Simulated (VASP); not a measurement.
Calculation: r2SCAN meta-GGA, VASP's PBE PAW potentials (set 64) (plane waves; VASP 6.6.1).

VASP ran on this input.

**POSCAR**
```
AlB2
1
    1.4637310407    -2.5352560850     0.0000000000
    1.4637310407     2.5352560850     0.0000000000
    0.0000000000     0.0000000000     3.2038778088
Al B
1 2
Direct
  0.0000000000   0.0000000000   1.0000000000
  0.3333330000   0.6666670000   0.5000000000
  0.6666670000   0.3333330000   0.5000000000
```

INCAR:
```
# general
SYSTEM   =  AlB2
PREC     =  Accurate
ENCUT    =  520
LREAL    =  F
LASPH    =  T

# electronic loop
EDIFF    =  1E-7
NELM     =  100
ALGO     =  Normal
LMIXTAU  =  T

# smearing
ISMEAR   =  1
SIGMA    =  0.1

# functional
METAGGA  =  R2SCAN

# ions
IBRION   =  2
NSW      =  30
ISIF     =  4
EDIFFG   =  -0.01

# output
LWAVE    =  F
LCHARG   =  F
```

File KPOINTS:
```
kpoints
0
gamma
 12 12 9
```

POTCAR, in this order: Al B (PBE.64 set). Program: vasp_std.

Output

File OSZICAR:
```
       N       E                     dE             d eps       ncg     rms          rms(c)
DAV:   1     0.193811782937E+01    0.19381E+01   -0.40399E+03  1608   0.899E+02
DAV:   2    -0.239310497925E+02   -0.25869E+02   -0.24752E+02  2224   0.135E+02
DAV:   3    -0.241850108979E+02   -0.25396E+00   -0.23210E+00  1928   0.158E+01
DAV:   4    -0.241877503925E+02   -0.27395E-02   -0.27395E-02  2408   0.809E-01
DAV:   5    -0.241877516159E+02   -0.12233E-05   -0.12252E-05  2056   0.150E-02    0.657E+00
DAV:   6    -0.216187811666E+02    0.25690E+01   -0.35737E+00  1752   0.140E+01    0.342E+00
DAV:   7    -0.214275109166E+02    0.19127E+00   -0.68473E-01  2120   0.616E+00    0.105E+00
DAV:   8    -0.214226468729E+02    0.48640E-02   -0.22228E-01  1800   0.517E+00    0.597E-01
DAV:   9    -0.215055304596E+02   -0.82884E-01   -0.57592E-02  1632   0.251E+00    0.219E-01
DAV:  10    -0.215072367773E+02   -0.17063E-02   -0.11194E-02  1824   0.122E+00    0.141E-01
DAV:  11    -0.215057069990E+02    0.15298E-02   -0.18105E-03  1680   0.557E-01    0.459E-02
DAV:  12    -0.215057650502E+02   -0.58051E-04   -0.50890E-04  1744   0.301E-01    0.734E-03
DAV:  13    -0.215056746192E+02    0.90431E-04   -0.85218E-05  1888   0.131E-01    0.636E-03
DAV:  14    -0.215056816695E+02   -0.70503E-05   -0.38169E-06  2176   0.242E-02    0.201E-03
DAV:  15    -0.215056798558E+02    0.18136E-05   -0.16237E-06  1720   0.171E-02    0.110E-03
DAV:  16    -0.215056806935E+02   -0.83769E-06   -0.19461E-07  1648   0.671E-03    0.629E-04
DAV:  17    -0.215056806610E+02    0.32475E-07   -0.11951E-08   968   0.118E-03
   1 F= -.21505681E+02 E0= -.21505739E+02  d E =-.215057E+02
       N       E                     dE             d eps       ncg     rms          rms(c)
DAV:   1    -0.215111289677E+02   -0.54483E-02   -0.16350E-01  2144   0.367E+00    0.255E-01
DAV:   2    -0.215083908268E+02    0.27381E-02   -0.66100E-03  1944   0.624E-01    0.140E-01
DAV:   3    -0.215078398640E+02    0.55096E-03   -0.27978E-03  1864   0.353E-01    0.389E-02
DAV:   4    -0.215078411922E+02   -0.13282E-05   -0.98847E-05  1960   0.134E-01    0.193E-02
DAV:   5    -0.215077257321E+02    0.11546E-03   -0.29489E-04  1776   0.212E-01    0.126E-02
DAV:   6    -0.215078587731E+02   -0.13304E-03   -0.76184E-05  1656   0.107E-01    0.653E-03
DAV:   7    -0.215078647915E+02   -0.60184E-05   -0.89165E-06  1856   0.357E-02    0.258E-03
DAV:   8    -0.215078660566E+02   -0.12650E-05   -0.15977E-06  2000   0.142E-02    0.569E-04
DAV:   9    -0.215078661985E+02   -0.14199E-06   -0.12830E-07  1232   0.491E-03    0.254E-04
DAV:  10    -0.215078662135E+02   -0.14955E-07   -0.39983E-08   824   0.249E-03
   2 F= -.21507866E+02 E0= -.21507412E+02  d E =-.218555E-02
       N       E                     dE             d eps       ncg     rms          rms(c)
DAV:   1    -0.215097796531E+02   -0.19135E-02   -0.27708E-02  2152   0.150E+00    0.110E-01
DAV:   2    -0.215093129285E+02    0.46672E-03   -0.11648E-03  1928   0.260E-01    0.616E-02
DAV:   3    -0.215092199915E+02    0.92937E-04   -0.49902E-04  1880   0.149E-01    0.170E-02
DAV:   4    -0.215092273952E+02   -0.74037E-05   -0.19224E-05  2008   0.552E-02    0.851E-03
DAV:   5    -0.215092084381E+02    0.18957E-04   -0.54821E-05  1712   0.902E-02    0.558E-03
DAV:   6    -0.215092359929E+02   -0.27555E-04   -0.18485E-05  1640   0.528E-02    0.265E-03
DAV:   7    -0.215092356663E+02    0.32660E-06   -0.14530E-06  1920   0.134E-02    0.963E-04
DAV:   8    -0.215092359665E+02   -0.30023E-06   -0.29907E-07  1688   0.598E-03    0.194E-04
DAV:   9    -0.215092359864E+02   -0.19859E-07   -0.22029E-08   848   0.205E-03
   3 F= -.21509236E+02 E0= -.21509004E+02  d E =-.355533E-02
```

OUTCAR:
```
------------------------ aborting loop because EDIFF is reached ----------------------------------------
  FORCE on cell =-STRESS in cart. coord.  units (eV):
  Direction    XX          YY          ZZ          XY          YZ          ZX
  --------------------------------------------------------------------------------------
  Total        2.0122789      2.0122782      2.0270437      0.0000000      0.0000000     -0.0000000
  in kB      135.5843926    135.5843426    136.5792260      0.0000000      0.0000000     -0.0000000
  external PRESSURE =     135.9159871 kB  Pullay stress =       0.0000000 kB
  volume of cell :       23.78
      direct lattice vectors                 reciprocal lattice vectors
     1.468760217 -2.543966851 -0.000000000     0.340423164 -0.196543442 -0.000000000
     1.468760217  2.543966851 -0.000000000     0.340423164  0.196543442 -0.000000000
     0.000000000  0.000000000  3.181974629     0.000000000  0.000000000  0.314270262
 POSITION                                       TOTAL-FORCE (eV/Angst)
 -----------------------------------------------------------------------------------
      0.00000      0.00000      3.18197        -0.000000      0.000000      0.000000
      1.46876      0.84799      1.59099         0.000000     -0.000000      0.000000
      1.46876     -0.84799      1.59099        -0.000000      0.000000     -0.000000
 -----------------------------------------------------------------------------------
    total drift:                                0.000000     -0.000000      0.000000
  FREE ENERGIE OF THE ION-ELECTRON SYSTEM (eV)
  ---------------------------------------------------
  free  energy   TOTEN  =       -21.5092359864 eV

  energy  without entropy=      -21.5085407511  energy(sigma->0) =      -21.50900424

 reached required accuracy - stopping structural energy minimisation
```
(Selected blocks of OUTCAR.)

CONTCAR:
```
AlB2
   1.00000000000000
     1.4687602165992835   -2.5439668506827440   -0.0000000000000000
     1.4687602165992835    2.5439668506827440   -0.0000000000000000
     0.0000000000000000    0.0000000000000000    3.1819746286545829
  Al              B
     1     2
Direct
     0.0000000000000000    0.0000000000000000    1.0000000000000000
     0.3333330000000032    0.6666669999999968    0.5000000000000000
     0.6666669999999968    0.3333330000000032    0.5000000000000000
```

The compound is AlB2 in the AlB2 type structure. This cell is one point of a volume scan, at 0.94 of the reference volume. Symmetry was kept, so distortions that lower it aren't found. The electron count is odd and the run is not spin-polarised, which forces a metal.
